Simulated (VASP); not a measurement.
# Ba4Zr3BHO12 (a cell with a defect) in VASP: settings compared

Aim: see how the results for Ba4Zr3BHO12 (a cell with a defect) move with the level of theory and the settings. Levels: PBEsol+D3(BJ), PBEsol. Tasks: single point.

Program: VASP 6.6.1. These are calculated values, not measurements. Logs are shortened: lines on timing, memory, paths and dates and some standing lists are left out, and cuts for length are marked.

## (1) The cell of the first run

The cell holds a defect, 21 atoms: a = 8.362 Å, b = 8.362 Å, c = 4.181 Å, α = 90.00°, β = 90.00°, γ = 90.00°.

## (2) Single point, PBEsol+D3(BJ)

Input file INCAR:

```
SYSTEM = Ba4Zr3BHO12
PREC     = Accurate       ! precision mode
ENCUT    = 520            ! plane-wave cutoff, eV
EDIFF    = 1E-7           ! SCF threshold, eV
ISMEAR   = -1             ! smearing method
SIGMA    = 0.05           ! smearing width, eV
LREAL    = Auto         
LASPH    = .TRUE.         ! aspherical terms in the spheres
NELM     = 60             ! most SCF steps
ALGO     = Normal         ! electronic algorithm
ISIF     = 2              ! what is computed and relaxed
LWAVE    = .FALSE.        ! write WAVECAR
LCHARG   = .FALSE.        ! write CHGCAR
GGA      = PS             ! functional
IVDW     = 12             ! dispersion correction
NBANDS   = 92             ! bands
NELECT   = 153.0        
ISYM     = 0
```

Input file KPOINTS:

```
Automatic mesh
0
Gamma
  1 1 1
  0.25 0.25 0.25
```

Input file POSCAR:

```
Ba4Zr3BHO12
1.0
    8.3619610000      0.0000000000      0.0000000000
    0.0000000000      8.3619610000      0.0000000000
    0.0000000000      0.0000000000      4.1809800000
Ba B Zr O H
4 1 3 12 1
Direct
    0.9892610000      0.0074660000      0.9952070000
    0.0037440000      0.4994550000      0.0106060000
    0.4973440000      0.0004200000      0.0325690000
    0.4876480000      0.5119450000      0.9988630000
    0.2444670000      0.2410480000      0.5051500000
    0.2586930000      0.7507160000      0.5041140000
    0.7573030000      0.2394800000      0.5064950000
    0.7491250000      0.7393450000      0.4777970000
    0.2529980000      0.2490300000      0.9851810000
    0.2463670000      0.7381790000      0.9984230000
    0.7518840000      0.2417120000      0.9686810000
    0.7479130000      0.7503850000      0.0157840000
    0.0015600000      0.2453310000      0.4939030000
    0.9834750000      0.7464470000      0.4832580000
    0.5085150000      0.2533660000      0.5081630000
    0.5070960000      0.7439070000      0.4816990000
    0.2529330000      0.9944710000      0.4966410000
    0.2452030000      0.5002730000      0.5000090000
    0.7417020000      0.0025060000      0.5027060000
    0.7421100000      0.5007140000      0.4913150000
    0.2504460000      0.2591220000      0.2404400000
```

Potentials or basis: VASP PAW PBE potentials, release 64 (Ba_sv, B, Zr_sv, O, H).

Run with:

```bash
$ cat potpaw_PBE.64/Ba_sv/POTCAR potpaw_PBE.64/B/POTCAR potpaw_PBE.64/Zr_sv/POTCAR potpaw_PBE.64/O/POTCAR potpaw_PBE.64/H/POTCAR > POTCAR
$ mpirun -np 1 vasp_std > vasp.out
```

OUTCAR:

```text
SYSTEM = Ba4Zr3BHO12
   PREC = Accurate
   ENCUT = 520
   EDIFF = 1E-7
   ISMEAR = -1
   LREAL = Auto
   LASPH = .TRUE.
   NELM = 60
   ISIF = 2
   GGA = PS
   IVDW = 12
   NELECT = 153.0
   ISYM = 0
 IVDW          = 12

 ion  position               nearest neighbor table
   1  0.989  0.007  0.995-  11 2.79  13 2.88  13 2.89  19 2.92  12 2.95  19 2.96  14 2.99   9 2.99
                            17 3.04  17 3.04  14 3.06  10 3.11   7 3.42   7 3.48   8 3.62   8 3.71
   2  0.004  0.499  0.011-  10 2.85  14 2.86  18 2.87  13 2.93  18 2.94   9 2.96  20 2.97  12 3.00
                            11 3.02  14 3.03  13 3.03  20 3.08   8 3.52   6 3.64   7 3.64   7 3.66
   3  0.497  0.000  0.033-  17 2.82  19 2.84  16 2.85  15 2.90   9 2.92  11 2.94  12 2.96  19 3.01
                            17 3.03  10 3.04  15 3.05  16 3.15   6 3.50   7 3.56   8 3.56   6 3.64
   4  0.488  0.512  0.999-  10 2.77  16 2.80  16 2.91  18 2.91  18 2.92   9 2.95  12 2.95  20 2.96
                            15 2.99  20 3.01  15 3.04  11 3.16   6 3.45   6 3.48   8 3.52   8 3.63
   5  0.244  0.241  0.505-  21 1.12   9 2.01  13 2.03  17 2.06
   6  0.259  0.751  0.504-  17 2.04  10 2.07  16 2.08  18 2.10  10 2.12  14 2.30   4 3.45   4 3.48
                             3 3.50   2 3.64   3 3.64   2 3.67   1 3.73   1 3.77
   7  0.757  0.239  0.506-  11 1.93  19 1.99  13 2.04  15 2.08  20 2.19  11 2.25   1 3.42   1 3.48
                             3 3.56   2 3.64   2 3.66   3 3.68   4 3.81   4 3.84
   8  0.749  0.739  0.478-  12 1.93  14 1.96  20 2.00  16 2.02  19 2.20  12 2.25   2 3.52   4 3.52
                             3 3.56   1 3.62   4 3.63   2 3.68   1 3.71   3 3.82
   9  0.253  0.249  0.985-  21 1.07   5 2.01   3 2.92   4 2.95   2 2.96   1 2.99
  10  0.246  0.738  0.998-   6 2.07   6 2.12   4 2.77   2 2.85   3 3.04   1 3.11
  11  0.752  0.242  0.969-   7 1.93   7 2.25   1 2.79   3 2.94   2 3.02   4 3.16
  12  0.748  0.750  0.016-   8 1.93   8 2.25   1 2.95   4 2.95   3 2.96   2 3.00
  13  0.002  0.245  0.494-   5 2.03   7 2.04   1 2.88   1 2.89   2 2.93   2 3.03
  14  0.983  0.746  0.483-   8 1.96   6 2.30   2 2.86   1 2.99   2 3.03   1 3.06
  15  0.509  0.253  0.508-   7 2.08   3 2.90   4 2.99   4 3.04   3 3.05
  16  0.507  0.744  0.482-   8 2.02   6 2.08   4 2.80   3 2.85   4 2.91   3 3.15
  17  0.253  0.994  0.497-   6 2.04   5 2.06   3 2.82   3 3.03   1 3.04   1 3.04
  18  0.245  0.500  0.500-   6 2.10   2 2.87   4 2.91   4 2.92   2 2.94
  19  0.742  0.003  0.503-   7 1.99   8 2.20   3 2.84   1 2.92   1 2.96   3 3.01
  20  0.742  0.501  0.491-   8 2.00   7 2.19   4 2.96   2 2.97   4 3.01   2 3.08
  21  0.250  0.259  0.240-   9 1.07   5 1.12

IMPORTANT INFORMATION: All symmetrisations will be switched off!
NOSYMM: (Re-)initialisation of all symmetry stuff for point group C_1.

----------------------------------------------------------------------------------------

                                     Primitive cell

  volume of cell :     292.3441

  direct lattice vectors                    reciprocal lattice vectors
     8.361961000  0.000000000  0.000000000     0.119589173  0.000000000  0.000000000
     0.000000000  8.361961000  0.000000000     0.000000000  0.119589173  0.000000000
[... 119 lines left out ...]
   IALGO  =     38    algorithm
   IMIX   =      4    mixing-type and parameters
     AMIX     =   0.40;   BMIX     =  1.00
     AMIX_MAG =   1.60;   BMIX_MAG =  1.00
  volume/ion in A,a.u.               =      13.92        93.94
  Fermi-wavevector in a.u.,A,eV,Ry     =   1.319291  2.493098 23.681322  1.740528
  Thomas-Fermi vector in A             =   2.449199
   LORBIT       =      0    0 simple, 1 ext, 2 COOP (PROOUT), +10 PAW based schemes
   GGA     = PS    functional components
   LHFCALC =     F    Hartree Fock is set to
   AEXX    =    0.0000 exact exchange contribution
   IVDW    =    12    specifies the selected vdW correction
   LEPSILON=     F    determine dielectric tensor
   LRPA    =     F    only Hartree local field effects (RPA)
 non-spin polarized calculation
  energy-cutoff  :      520.00
  volume of cell :      292.34
 maximum number of plane-waves:      7850
 NGX is ok and might be reduce to    64
   NGX = 31   NGY = 31   NGZ = 15

 number of electron     153.0000005 magnetization

 Free energy of the ion-electron system (eV)
  ---------------------------------------------------
  ext. energy  EPLUGINS =         0.00000000
  ---------------------------------------------------
  free energy    TOTEN  =      -157.91410469 eV

  energy without entropy =     -157.84617845  energy(sigma->0) =     -157.88014157

 E-fermi :   4.6633     XC(G=0): -10.9211

 val. band max:        4.6584088290   @ k =  -0.2500  -0.2500   0.2500
 cond. band min:       4.6698421131   @ k =   0.2500   0.2500   0.2500
 fundamental gap:      0.0114332841
 Fermi energy:         4.6633422845

 k-point     1 :       0.2500    0.2500    0.2500
  band No.  band energies     occupation
      1     -44.1157      2.00000
      2     -43.4600      2.00000
      3     -43.4565      2.00000
      4     -22.5391      2.00000
      5     -22.5032      2.00000
      6     -22.4773      2.00000
[... 353 lines left out ...]
     87       8.9589      0.00000
     88       9.0354      0.00000
 [bands above 88 left out]

------------------------ aborting loop because EDIFF is reached ----------------------------------------

 Edisp (eV)   -4.51377

 E8    (eV) :    -3.1354

  FORCE on cell =-STRESS in cart. coord.  units (eV):
  Direction    XX          YY          ZZ          XY          YZ          ZX
  --------------------------------------------------------------------------------------
  -------------------------------------------------------------------------------------
  Total       0.57234    -1.57552    14.22950    -0.26028    -1.15145    -0.40507
  in kB       3.13669    -8.63456    77.98404    -1.42643    -6.31045    -2.21994
  external pressure =       24.16 kB  Pullay stress =        0.00 kB

 VOLUME and BASIS-vectors are now :
 -----------------------------------------------------------------------------
  energy-cutoff  :      520.00
  volume of cell :      292.34
      direct lattice vectors                 reciprocal lattice vectors
     8.361961000  0.000000000  0.000000000     0.119589173  0.000000000  0.000000000
     0.000000000  8.361961000  0.000000000     0.000000000  0.119589173  0.000000000
     0.000000000  0.000000000  4.180980000     0.000000000  0.000000000  0.239178374

 POSITION                                       TOTAL-FORCE (eV/Angst)
 -----------------------------------------------------------------------------------
      8.27216      0.06243      4.16094         0.887496     -0.097886     -0.007858
      0.03131      4.17642      0.04434         0.464765     -0.500669     -0.204443
      4.15877      0.00351      0.13617        -0.250202      1.231490     -0.457412
      4.07769      4.28086      4.17623         0.110582     -1.853901     -0.130840
      2.04422      2.01563      2.11202        -0.715360     -1.047669      8.464996
      2.16318      6.27746      2.10769        -1.720976     -0.811394     -0.173820
[... 13 lines left out ...]
      6.20549      4.18695      2.05418         0.385314     -0.760144      0.025700
      2.09422      2.16677      1.00527         0.353657      0.970250     -3.401882
 -----------------------------------------------------------------------------------
    total drift:                               -0.003927      0.012759     -0.004530

  FREE ENERGIE OF THE ION-ELECTRON SYSTEM (eV)
  ---------------------------------------------------
  free  energy   TOTEN  =      -162.4278727458 eV

  energy  without entropy=     -162.3599464993  energy(sigma->0) =     -162.39390962
```

Run time: 2.2 min. Hardware: 1 thread of Intel Xeon Platinum 8488C (Sapphire Rapids), shared host; peak memory 0.39 GiB.

What came out:

| Item | Value |
| --- | --- |
| Free energy | -162.4279 eV |
| Largest force | 8.560 eV/Å |
| Dispersion energy per atom | -0.215 eV |

Forces in eV/Å, atoms in the order of the input:
```
Ba   0.887 -0.098 -0.008
Ba   0.465 -0.501 -0.204
Ba  -0.250  1.231 -0.457
Ba   0.111 -1.854 -0.131
B   -0.715 -1.048  8.465
Zr  -1.721 -0.811 -0.174
Zr  -1.907  1.841 -1.398
Zr   0.203  0.857  1.875
O   -0.107 -0.405 -5.057
O    0.442  0.657  0.028
O    0.561  0.000  2.452
O   -0.167 -0.059 -2.240
O    1.651 -0.163 -0.036
O    2.799  0.295  0.356
O   -0.888 -0.268 -0.373
O   -2.170  0.289  0.364
O   -0.174  1.042  0.144
O   -0.021  0.185  0.010
O    0.261 -1.402 -0.239
O    0.385 -0.760  0.026
H    0.354  0.970 -3.402
```

Levels at points of the mesh, in eV from the Fermi level:
```csv
k point,band 72,band 73,band 74,band 75,band 76,band 77,band 78,band 79,band 80,band 81
"(0.25, 0.25, 0.25)",-2.06,-1.96,-1.82,-1.62,-1.44,0.01,2.67,2.83,3.11,3.34
```

Caveat: the k points lie up to 0.75 Å⁻¹ apart, too coarse for converged energies and pressures of a metal; the cell carries a net charge on a neutralising background, which shifts energy and pressure; the cell is charged against a uniform background, so pressure and absolute levels hang on convention; three body term missing; the PAW data sets were made with another functional, which shifts forces and pressure a little; spin-orbit coupling is left out, which moves the levels of the heavy elements; an odd number of electrons without spin polarisation forces a metal; a magnetic or distorted state may lie lower.

## (3) Single point, PBEsol, collinear spin

Input file INCAR:

```
ALGO = Normal ; EDIFF = 1E-7
ENCUT = 520 ; GGA = PS
ISIF = 2 ; ISMEAR = -1
ISPIN = 2 ; ISYM = 0
LASPH = T ; LCHARG = F
LMAXMIX = 4 ; LORBIT = 11
LREAL = Auto ; LWAVE = F
MAGMOM = 0 0 0 0 0.143 0 0 0 0.143 0 0 0 0.143 0 0.143 0 0.143 0.143 0 0 0.143 ; NBANDS = 96
NELECT = 153.0 ; NELM = 150
PREC = Accurate ; SIGMA = 0.05
```

KPOINTS is that of step 2.

POSCAR is that of step 2.

Potentials or basis: VASP PAW PBE potentials, release 64 (Ba_sv, B, Zr_sv, O, H).

Run with:

```bash
$ cat potpaw_PBE.64/Ba_sv/POTCAR potpaw_PBE.64/B/POTCAR potpaw_PBE.64/Zr_sv/POTCAR potpaw_PBE.64/O/POTCAR potpaw_PBE.64/H/POTCAR > POTCAR
$ mpirun -np 1 vasp_std > vasp.out
```

It took 5.3 min on 1 thread of Intel Xeon Platinum 8488C (Sapphire Rapids), shared host; peak memory 0.54 GiB.

It converged, with:

- Free energy: -158.0202 eV
- Largest force: 8.608 eV/Å
- Net moment: 1.00 μB per cell
- Site moments: Ba -0.00; B +0.32; Zr +0.02, +0.00 (each value once); O +0.12, -0.00, +0.07, +0.11, +0.06, +0.09 (each value once); H +0.08 μB
- Valence electrons inside the program's atomic spheres: Ba 7.91, 7.92 (each value once); B 1.45; Zr 9.79, 9.93, 9.99; O 4.97, 5.03, 5.05, 4.96, 4.93, 5.07, 4.95, 4.94, 5.04 (each value once); H 0.80

Forces in eV/Å, atoms in the order of the input:
```
Ba   0.876 -0.109 -0.007
Ba   0.459 -0.490 -0.207
Ba  -0.237  1.225 -0.456
Ba   0.118 -1.849 -0.131
B   -0.741 -1.075  8.508
Zr  -1.725 -0.838 -0.173
Zr  -1.933  1.848 -1.399
Zr   0.201  0.856  1.875
O   -0.126 -0.379 -4.999
O    0.442  0.663  0.028
O    0.566 -0.001  2.454
O   -0.167 -0.058 -2.240
O    1.737 -0.170 -0.026
O    2.801  0.298  0.355
O   -0.930 -0.280 -0.377
O   -2.172  0.292  0.364
O   -0.177  1.125  0.144
O   -0.019  0.158  0.015
O    0.265 -1.402 -0.239
O    0.389 -0.760  0.025
H    0.374  0.944 -3.515
```

Levels at points of the mesh, in eV from the Fermi level:
Spin up:
```
           k point  band 73  band 74  band 75  band 76  band 77  band 78  band 79  band 80  band 81  band 82
(0.25, 0.25, 0.25)    -2.01    -1.91    -1.66    -1.47    -0.35     2.67     2.82     3.10     3.31     3.52
```
Spin down:
| k point | band 73 | band 74 | band 75 | band 76 | band 77 | band 78 | band 79 | band 80 |
| --- | --- | --- | --- | --- | --- | --- | --- | --- |
| (0.25, 0.25, 0.25) | -1.90 | -1.73 | -1.56 | -1.39 | 0.36 | 2.68 | 2.85 | 3.11 |

Caveat: the k points lie up to 0.75 Å⁻¹ apart; the cell carries a net charge on a neutralising background, which shifts energy and pressure; the cell is charged against a uniform background, so pressure and absolute levels hang on convention; the PAW data sets were made with another functional, which shifts forces and pressure a little; spin-orbit coupling is left out, which moves the levels of the heavy elements.

## (4) Single point, PBEsol, collinear spin

Input file INCAR:

```
SYSTEM = Ba4Zr3BHO12
PREC     = Accurate       ! precision mode
ENCUT    = 520            ! plane-wave cutoff, eV
EDIFF    = 1E-6           ! SCF threshold, eV
ISMEAR   = -1             ! smearing method
SIGMA    = 0.05           ! smearing width, eV
LREAL    = Auto         
LASPH    = .True.         ! aspherical terms in the spheres
NELM     = 150            ! most SCF steps
ALGO     = Normal         ! electronic algorithm
ISIF     = 2              ! what is computed and relaxed
LWAVE    = .False.        ! write WAVECAR
LCHARG   = .True.         ! write CHGCAR
ISPIN    = 2              ! spin polarisation
MAGMOM   = 0 0 0 0 0.16 0 0 0 0.16 0 0 0 0.16 0 0.16 0 0.16 0.16 0 0 0.16 ! initial moments
LORBIT   = 11             ! projections on sites
LMAXMIX  = 4              ! l up to which the mixer works
GGA      = PS             ! functional
LELF     = .True.         ! ELF
LVHAR    = .True.       
NELECT   = 153.0        
ISYM     = 0            
NBANDS   = 96             ! bands
```

KPOINTS is that of step 3.

POSCAR is that of step 3.

Run with:

```bash
$ cat potpaw_PBE.64/Ba_sv/POTCAR potpaw_PBE.64/B/POTCAR potpaw_PBE.64/Zr_sv/POTCAR potpaw_PBE.64/O/POTCAR potpaw_PBE.64/H/POTCAR > POTCAR
$ mpirun -np 1 vasp_std > vasp.out
```

Run time: 4.7 min. Hardware: 1 thread of Intel Xeon Platinum 8488C (Sapphire Rapids), shared host; peak memory 0.53 GiB.

The run converged. Its results:

```
Free energy                                           : -158.0202 eV
Largest force                                         : 8.608 eV/Å
Net moment                                            : 1.00 μB per cell
Site moments                                          : Ba -0.00; B +0.32; Zr +0.02, +0.00 (each value once); O +0.12, -0.00, +0.07, +0.11, +0.06, +0.09 (each value once); H +0.08 μB
Valence electrons inside the program's atomic spheres : Ba 7.91, 7.92 (each value once); B 1.45; Zr 9.79, 9.93, 9.99; O 4.97, 5.03, 5.05, 4.96, 4.93, 5.07, 4.95, 4.94, 5.04 (each value once); H 0.80
```

Forces in eV/Å, atoms in the order of the input:
```
Ba   0.876 -0.109 -0.007
Ba   0.459 -0.490 -0.207
Ba  -0.237  1.226 -0.456
Ba   0.118 -1.849 -0.131
B   -0.741 -1.075  8.508
Zr  -1.725 -0.838 -0.173
Zr  -1.933  1.848 -1.399
Zr   0.201  0.856  1.875
O   -0.126 -0.379 -4.999
O    0.442  0.663  0.028
O    0.566 -0.001  2.454
O   -0.167 -0.058 -2.240
O    1.737 -0.170 -0.026
O    2.801  0.298  0.355
O   -0.929 -0.280 -0.377
O   -2.172  0.292  0.364
O   -0.177  1.125  0.144
O   -0.019  0.158  0.015
O    0.265 -1.402 -0.239
O    0.389 -0.760  0.025
H    0.374  0.944 -3.515
```

Levels at points of the mesh, in eV from the Fermi level:
Spin up:
| k point | band 74 | band 75 | band 76 | band 77 | band 78 | band 79 | band 80 | band 81 |
| --- | --- | --- | --- | --- | --- | --- | --- | --- |
| (0.25, 0.25, 0.25) | -1.91 | -1.66 | -1.47 | -0.35 | 2.67 | 2.82 | 3.10 | 3.31 |
Spin down:
```
           k point  band 72  band 73  band 74  band 75  band 76  band 77  band 78  band 79  band 80  band 81
(0.25, 0.25, 0.25)    -2.02    -1.90    -1.73    -1.56    -1.39     0.36     2.68     2.85     3.11     3.36
```

Caveat: the k points lie up to 0.75 Å⁻¹ apart; the cell carries a net charge on a neutralising background, which shifts energy and pressure; the cell is charged against a uniform background, so pressure and absolute levels hang on convention; the PAW data sets were made with another functional, which shifts forces and pressure a little; spin-orbit coupling is left out, which moves the levels of the heavy elements.
